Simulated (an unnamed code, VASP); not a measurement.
# Cross-check of Si33O64 (start site: Si_i (4-fold void)) between VASP and the unnamed code

Aim: how closely do two programs agree when they are given the same cell, functional and k mesh? The cell is taken from a series of runs on this material, whose earlier steps may have relaxed, scaled, displaced or heated it; both programs get it as it stands.

Program: the unnamed code. Level of theory: plane waves, with VASP 6.6.1 beside it; r2SCAN. Results are calculated unless marked as measured.

## 1. The starting structure

The cell holds 97 atoms: 33 Si and 64 O. Its edges and angles: a = 9.926 Å, b = 9.926 Å, c = 11.836 Å, α = 53.4°, β = 53.4°, γ = 73.2°. It derives from SiO2 (SiO2 (P4_2/mnm)). Nearest the centre at fractional (0.688, 0.438, 0.562): Si33 at 0.67 Å, O79 at 1.46 Å, O88 at 1.46 Å, O90 at 1.78 Å, O77 at 1.79 Å, O78 at 2.30 Å, O49 at 2.30 Å, Si31 at 2.42 Å. The cell carries charge +4.

## 2. The unnamed code: single point, r2SCAN

The unnamed code runs on its PAW soft_1 files.

A single point takes one fixed geometry, so differences don't come from the geometry; what else differs is listed under the comparison.

Contents of input.yaml:

```yaml
crystal:
  checkpoint: "../qp4.relax.run"
  host: checkpoint
total_charge: 4
basis:
  ecutwfc: 500
  xc_grid: 2
hamiltonian:
  xc: r2scan
  pseudopotentials: { kind: paw, paw: { folder: soft_1 } }
kpoints:
  mp_grid: { grid: [2, 2, 2], shift: [0.5, 0.5, 0.5] }
scf:
  occupations: { method: fermi_dirac, width: 0.01 }
  max_iter: 80
output:
  forces: true
  eigenvalues: true
  charged_corrections:
    epsilon: [3.41, 3.41, 3.58]
    static_epsilon: [11.6, 11.6, 9.01]
    defect_position: [0.6875, 0.4375, 0.5625]
  eigenstates: { localisation: true }
  populations: true
checkpoint:
  read: "../qp4.relax.run"
  write: "../qp4.point.run"
  compress: false
  write_wavefunctions: false
  write_every: 100000
```

Started as:

```console
$ dft run input.yaml --threads 8 --pin off --max-ram 22609MiB --backend cpu --events-out ev --progress --plain --runs-dir out
```

Numbers of over 12 decimals in the logs are rounded to 6 here.

What it wrote:

```text
crystal.checkpoint: the structure is that of <dir>, a `relax` run, at its step 8: its result, under r2scan at a charge of 4 e; 97 atoms read, 0 with a starting moment; crystal.structure_sha256 for this input is
Engine: dft, aarch64-unknown-linux-gnu
Pseudopotentials: kind: paw
Pseudopotential: Si, paw, valence charge 4, recommended cutoff 500 eV (meta_gga), soft_1/Si.paw
Pseudopotential: O, paw, valence charge 6, recommended cutoff 500 eV (meta_gga), soft_1/O.paw
Functional definition: r2SCAN
  parameter k0 = 0.174
  parameter k1 = 0.065
  parameter a1 = 4.9479
  exchange = r2scan_x(k0 = k0, k1 = k1, a1 = a1)
  correlation = r2scan_c
Crystal: 97 atoms, lattice volume = 747.688 Å³
Basis set: ecut = 500 eV, 18959 PW (Γ), exchange–correlation on 150×150×180 points (8 copies of the dense FFT grid, shifted against one another)
Bands: 353, of which v1, the nominal top of the filled ones, is band 256 counted from 1 (255 counted from 0)
Symmetry: 1 space group operations
Space group: P1 (ITA 1), of the structure as read, at distance tolerance 9.1e-5 Å
k-points: 4 of 8 (time reversal used)
Non-local potential: Si, projectors of the file, l = 0: 2, l = 1: 2, l = 2: 1
Non-local potential: O, projectors of the file, l = 0: 2, l = 1: 2, l = 2: 1
PAW form: soft (Blöchl's): semilocal exchange-correlation on the pseudo side does not see the compensation charge
PAW frozen core: Si, regenerated for the run's functional (the file was generated under x = pbe(κ = 0.804, μ = 0.219515), c = pbe(β = 0.066725))
PAW frozen core: O, regenerated for the run's functional (the file was generated under x = pbe(κ = 0.804, μ = 0.219515), c = pbe(β = 0.066725))
PAW one-centre angular grid: Si, 302 points (default); XC on 160 Gauss nodes
PAW one-centre angular grid: O, 302 points (default); XC on 160 Gauss nodes
Initial density: read from a saved state, or passed on in memory by an earlier SCF of this step, an earlier step, the calling program or the single point that the run made first
Initial wavefunctions: pseudopotential atomic-orbital guess — the wavefunctions supplied were not used: k-point sampling differs
Functional: x = r2scan, c = r2scan; τ floored in thin density (d = 2e-4 eV/Å³)
iter 1 solved again at ethr=2.59e-7 eV; its pass at ethr=3.10e-3 eV (dr2=1.33e-3 eV) is discarded
SCF iter   1: F=—  HF=-57633.929892 eV  |F-HF|=—  |Δ(HF+E_count)|=         —  Δρ=4.50e-4  dr2=9.35e-4  dr2_τ=7.76e-5  ethr=2.59e-7  ⟨swp⟩=10.8  Hψ=12927  notcnv=0  defer=32
preconditioner: auto → Resta (q_TF=auto, 2.561 Å⁻¹)  ε∞=3.3  [insulator: Δε(μ)=6.517 eV  Ē_g=20.055 eV  σ=0.010 eV  W_gap=1.00  n_scr=200 (ndim 8)  ℏωp=30.7 eV  f_vac=0.000  D(μ)=0.00/eV (n_scr^D=0)  ε∞_Penn≈3.3]
SCF iter   2: F=—  HF=-57633.929695 eV  |F-HF|=—  |Δ(HF+E_count)|=   1.97e-4  Δρ=1.73e-4  dr2=9.17e-5  dr2_τ=1.62e-5  ethr=1.83e-7  ⟨swp⟩=2.0  Hψ=2316  notcnv=0  defer=20
SCF iter   3: F=—  HF=-57633.930396 eV  |F-HF|=—  |Δ(HF+E_count)|=   7.02e-4  Δρ=6.99e-5  dr2=1.41e-5  dr2_τ=1.23e-6  ethr=1.79e-8  ⟨swp⟩=2.2  Hψ=2075  notcnv=0  defer=20
SCF iter   4: F=—  HF=-57633.930403 eV  |F-HF|=—  |Δ(HF+E_count)|=   6.25e-6  Δρ=7.33e-6  dr2=2.31e-7  dr2_τ=2.49e-8  ethr=2.76e-9  ⟨swp⟩=3.0  Hψ=2480  notcnv=0  defer=20
SCF iter   5: F=-57633.930403 eV  HF=-57633.930403 eV  |F-HF|=3.36e-8  |Δ(HF+E_count)|=   1.30e-7  Δρ=3.38e-6  dr2=5.38e-8  dr2_τ=7.94e-9  ethr=1.95e-11  ⟨swp⟩=15.5  Hψ=8429  notcnv=0
SCF 1 converged in 5 iterations: F = -57633.930403 eV  dr2 = 5.38e-8
  greatest PAW one-centre occupation: 0.877 electrons in one spin orbital (limit 2), on the O atom at site 67 (counted from 0), in its partial waves of l = 0
SCF converged after 5 iterations
Free energy (F): -57633.930403 eV
Harris-Foulkes:  -57633.930403 eV  (|F-HF|=3.36e-8)
Internal energy: -57633.930403 eV  (E = F + TS)
E sigma→0 (E₀):  -57633.930403 eV
Fermi energy:    13.475688 eV
--- Per-component energies (eV) ---
  E_band       = 725.013425
  E_kinetic    = 12697.926106
  E_local      = -19356.841500  (includes V_loc(G=0)·N_el)
  E_nonlocal   = 3936.936925
  E_hartree    = 7165.952459
  E_xc         = -6373.614986
  E_vxc        = -8362.567188  (∫ρ·V_xc dr)
  E_paw        = -27713.160932  (= ΣΔE_a)
  E_vpaw       = -3018.969159  (= ΣTr[D̂ρ^β])
  E_aug_tail   = 0.019537  (compensation charges beyond the density's cutoff)
  E_vtau       = 496.603561  (kinetic-family band-sum trace: ∫τ·v_τ [+ j·A + Jᵃ·Aᵃ] dr)
  E_ewald      = -27986.581488
  E_core_change = -4.566524  (= ΣΔE_core)
  E_smearing   = -0.000000  (= −TS)
  E_closure    = 0.000000  (closes the sum)
  E_deformation_potential = 78.165491  (in the stress; not in F)
  Σ components = -57633.930403   (vs F -57633.930403, Δ=0.00e0)
--- Forces (eV/Å), atoms counted from 1 ---
  atom   1  Si    -0.00006927    -0.00052640     0.00510570
  atom   2  Si    -0.00488335     0.00297119    -0.00375501
  atom   3  Si    -0.00047945    -0.00472966     0.00026613
  atom   4  Si     0.00535019    -0.00174436    -0.00136567
[...]
k-point 3: bands = [... 252 lower, 9.4269, 9.6440, 9.8024, 10.0083, 16.9720, 17.6028, 17.7370, 18.0924, ... 93 higher]
--- Löwdin populations: 97 sites ---
  site symbol       q [e]
     0     Si      2.3169
     1     Si      2.3084
     2     Si      2.3152
     3     Si      2.3096
     4      O      6.7137
     5      O      6.7161
     6      O      6.7207
     7      O      6.7077
     8      O      6.7157
     9      O      6.7256
    10      O      6.7125
    11      O      6.7214
    12     Si      2.3056
    13     Si      2.3149
    14     Si      2.3161
    15     Si      2.3027
    16      O      6.7298
    17      O      6.7201
    18      O      6.7208
    19      O      6.7250
    20      O      6.7196
    21      O      6.6997
    22      O      6.7124
    23      O      6.6950
[...]
89      O      6.7161
    90      O      6.7072
    91      O      6.7077
    92      O      6.7256
    93      O      6.7158
    94      O      6.7214
    95      O      6.7125
    96     Si      2.3473
  spilling = 0.011900 (of n_electrons = 512.000000)
```

It took 77 s on 8 threads of Arm Neoverse V2, shared host; peak memory 6.1 GiB.

## 3. VASP: single point, r2SCAN

The same cell, functional, mesh and smearing now go to VASP, with its own data sets.

Lines of VASP's logs that name or quote its potential files are left out.

Contents of INCAR:

```
SYSTEM = Si33O64
PREC = Accurate
ENCUT = 580
EDIFF = 1E-06
NELM = 120
ISMEAR = -1
SIGMA = 0.01
LREAL = Auto
ALGO = Normal
METAGGA = R2SCAN
LASPH = .TRUE.
NELECT = 512
NBANDS = 328
LORBIT = 11
LWAVE = .FALSE.
LCHARG = .FALSE.
ISIF = 2
ISYM = 0
GGA_COMPAT = .FALSE.
EFERMI = MIDGAP
LMIXTAU = .TRUE.
KPAR = 4
```

Contents of POSCAR:

```
Si33O64
1.0
    0.0000000000      8.3695907132      5.3368094992
    8.3695907132      0.0000000000      5.3368094992
    8.3695907132      8.3695907132      0.0000000000
Si O
33 64
Direct
    0.0002890186      0.9991997866      0.0019915631
    0.2549580064      0.2484695943      0.2502811088
[... 3 atom lines left out ...]
    0.2448568949      0.2502888105      0.7550080384
[... 1 atom line left out ...]
    0.3539769829      0.3869766585      0.8894627445
[... 2 atom lines left out ...]
    0.1248538475      0.6262643500      0.1244363242
[... 1 atom line left out ...]
    0.0055175431      0.4983718068      0.4949801586
[... 3 atom lines left out ...]
    0.5011308449      0.9940311116      0.9993026826
[... 2 atom lines left out ...]
    0.8964924554      0.3616238066      0.3604933282
[... 1 atom line left out ...]
    0.7692093120      0.2303965946      0.7737059306
    0.6378310943      0.1031322296      0.6190573097
[... 2 atom lines left out ...]
    0.7491880321      0.7546534260      0.2506614837
[... 1 atom line left out ...]
    0.8771125326      0.8740170625      0.3739321711
    0.4812168451      0.5183303152      0.4761913667
[... 1 atom line left out ...]
    0.6124562225      0.6456689374      0.6308953140
[... 1 atom line left out ...]
    0.6252807821      0.3744407261      0.6248908183
[... 3 atom lines left out ...]
    0.2528243367      0.2470753160      0.0986561557
    0.0336549966      0.2157351483      0.3727572547
[... 4 atom lines left out ...]
    0.2518103439      0.2562245201      0.9015055382
[... 3 atom lines left out ...]
    0.2738549374      0.4735023587      0.6223058823
[... 1 atom line left out ...]
    0.4835406240      0.2940478106      0.6248606115
    0.9975501699      0.5016336554      0.1513004501
[... 1 atom line left out ...]
    0.9985319564      0.4924986104      0.3484419790
[... 1 atom line left out ...]
    0.0262234219      0.7180399686      0.3743073923
[... 1 atom line left out ...]
    0.2230414255      0.5261083926      0.3742357938
[... 1 atom line left out ...]
    0.9932630521      0.4996584367      0.6536866573
[... 2 atom lines left out ...]
    0.2502141019      0.7493008414      0.5960998340
[... 2 atom lines left out ...]
    0.2167684804      0.5329251948      0.8772274256
    0.4665664971      0.7828130616      0.6273671242
[... 1 atom line left out ...]
    0.7527600577      0.2467879229      0.4006889594
[... 7 atom lines left out ...]
    0.7493819034      0.2502079450      0.9093889930
    0.5070213339      0.0010191713      0.8399109337
    0.7604576343      0.2390924850      0.5903412097
    0.5448219572      0.2326528336      0.8471126539
    0.7669764552      0.4545673448      0.6251094658
    0.7243521785      0.0230009388      0.8797847835
    0.9766083211      0.2751388185      0.6276635580
[... 1 atom line left out ...]
    0.7433707953      0.7476442913      0.4100533721
    0.5009990615      0.4984659327      0.3405592980
    0.7504427660      0.7424290325      0.1029279256
    0.5259538416      0.7257633166      0.3701128223
    0.7769223447      0.9722207489      0.1261470584
    0.7054637631      0.5161712408      0.4027724571
    0.9688733344      0.7753809073      0.1309423103
    0.4899537121      0.5096528830      0.6595773611
[... 1 atom line left out ...]
    0.4976542679      0.5019360864      0.8492358448
    0.7524575458      0.7467459966      0.5990110089
[... 1 atom line left out ...]
    0.7837719690      0.9659366845      0.6225684910
[... 1 atom line left out ...]
    0.9727070574      0.7751438358      0.6263290878
```

Contents of KPOINTS:

```
Points of the shifted mesh
8
Reciprocal
 0.2500000000  0.2500000000  0.2500000000 1
 0.2500000000  0.2500000000  0.7500000000 1
 0.2500000000  0.7500000000  0.2500000000 1
 0.2500000000  0.7500000000  0.7500000000 1
 0.7500000000  0.2500000000  0.2500000000 1
 0.7500000000  0.2500000000  0.7500000000 1
 0.7500000000  0.7500000000  0.2500000000 1
 0.7500000000  0.7500000000  0.7500000000 1
```

The projector-augmented-wave data sets are Si and O (PBE family, release 64).

Started as:

```console
$ mpirun -np 8 vasp_std
```

What it wrote:

```text
[banner, memory and clock lines left out]
running    8 mpi-ranks, on    1 nodes
[...]
|                                                                             |
|           W    W    AA    RRRRR   N    N  II  N    N   GGGG   !!!           |
|           W    W   A  A   R    R  NN   N  II  NN   N  G    G  !!!           |
|           W    W  A    A  R    R  N N  N  II  N N  N  G       !!!           |
|           W WW W  AAAAAA  RRRRR   N  N N  II  N  N N  G  GGG   !            |
|           WW  WW  A    A  R   R   N   NN  II  N   NN  G    G                |
|           W    W  A    A  R    R  N    N  II  N    N   GGGG   !!!           |
|                                                                             |
|     For optimal performance we recommend to set                             |
|       NCORE = 2 up to number-of-cores-per-socket                            |
|     NCORE specifies how many cores store one orbital (NPAR=cpu/NCORE).      |
|     This setting can greatly improve the performance of VASP for DFT.       |
[...]
DAV:   5    -0.120666300337E+04   -0.36347E-01   -0.36291E-01  6152   0.115E+00BRMIX: very serious problems
 the old and the new charge density differ
 old charge density:   516.00000 new  512.00000
BRMIX: very serious problems
 the old and the new charge density differ
 old charge density:   516.00000 new  512.00000
BRMIX: very serious problems
 the old and the new charge density differ
 old charge density:   516.00000 new  512.00000
BRMIX: very serious problems
 the old and the new charge density differ
 old charge density:   516.00000 new  512.00000
    0.726E+01
DAV:   6    -0.105615529740E+04    0.15051E+03   -0.17787E+02  5968   0.222E+01    0.394E+01
DAV:   7    -0.981605926071E+03    0.74549E+02   -0.27545E+01  5888   0.130E+01    0.137E+01
DAV:   8    -0.102683315602E+04   -0.45227E+02   -0.23373E+01  5712   0.967E+00    0.805E+00
DAV:   9    -0.980163674790E+03    0.46669E+02   -0.14233E+01  5592   0.745E+00    0.227E+00
[...]
DAV:  20    -0.985516190280E+03   -0.21352E-04   -0.41903E-06  5128   0.650E-03    0.159E-03
DAV:  21    -0.985516193469E+03   -0.31890E-05   -0.38994E-07  3216   0.208E-03    0.782E-04
DAV:  22    -0.985516194349E+03   -0.88055E-06   -0.33830E-07  3040   0.195E-03
   1 F= -.98551619E+03 E0= -.98551619E+03  d E =0.000000E+00
```

OUTCAR, selected parts (step 3):

```text
  FREE ENERGIE OF THE ION-ELECTRON SYSTEM (eV)
  ---------------------------------------------------
  free  energy   TOTEN  =      -985.5161943493 eV

  energy  without entropy=     -985.5161943493  energy(sigma->0) =     -985.51619435

[... 2 further parts left out ...]
[key lines of the parts left out:]
E-fermi :  11.1628
```

The run ends at a pressure of -6.23 GPa, with forces up to 0.074 eV/Å.

## 4. Side by side

Known differences besides the potentials themselves: VASP keeps PBE cores, the unnamed code makes them for the functional; the cutoff is 500 eV in the unnamed code and 580 eV in VASP (PREC = Accurate, projectors in real space). Total energies have different zeros and are not compared.

Compared:

```tsv
quantity	unnamed code	VASP	difference
gap on the k mesh (eV)	6.521	6.483	+0.038
```

Forces on 8 of the 97 atoms, those with the largest forces and the largest differences (eV/Å; atoms numbered as in POSCAR):

```tsv
atom	unnamed code x, y, z	VASP x, y, z
O37	0.025, 0.027, -0.006	0.044, 0.053, -0.026
O39	0.031, -0.028, -0.001	0.049, -0.051, -0.002
O46	0.030, -0.026, -0.004	0.054, -0.050, -0.015
O48	-0.027, 0.030, 0.000	-0.050, 0.053, -0.002
O50	-0.025, -0.022, 0.002	-0.045, -0.047, 0.022
O54	0.030, -0.025, 0.001	0.053, -0.049, 0.002
O56	-0.027, 0.023, 0.000	-0.050, 0.047, 0.011
O74	-0.022, -0.028, -0.006	-0.042, -0.055, -0.026
```

The forces differ by 15 meV/Å r.m.s., which is 52.8 % of the r.m.s. force of 0.028 eV/Å (both taken over all components). A gap on the mesh is an upper bound, since the band edges may lie between its points. The cell carries a charge of +4 e against a uniform background, so its pressure also hangs on how the neutralising background is counted, and in a defect's cell a gap may be the spacing between its levels.

## 5. Results

```json
{
  "r.m.s. force difference (single point, r2SCAN)": "15 meV/Å"
}
```

In words: The r.m.s. force difference is 15 meV/Å (single point, r2SCAN), beyond the 12 meV/Å picked in this series as the mark of a large difference. What causes the difference of the single point, r2SCAN pair stays open here. Such differences can come from data sets, numerical settings and the points named under the comparisons, not from the functional's error against experiment.

[Lines on the potential files, build, host, timing and source positions are cut from VASP's logs without a mark.]

[Logs are printed without paths, hosts, clocks, repeated set-up lines and the standing remarks that a program may print on its own settings, such as how far it seeks lower states.]

[Hosts, paths, dates, database ids (printed as entryN), source tags and the programs' standing remarks are cut or masked in the printed files.]

[VASP runs that did not converge can be left out without a line of their own.]
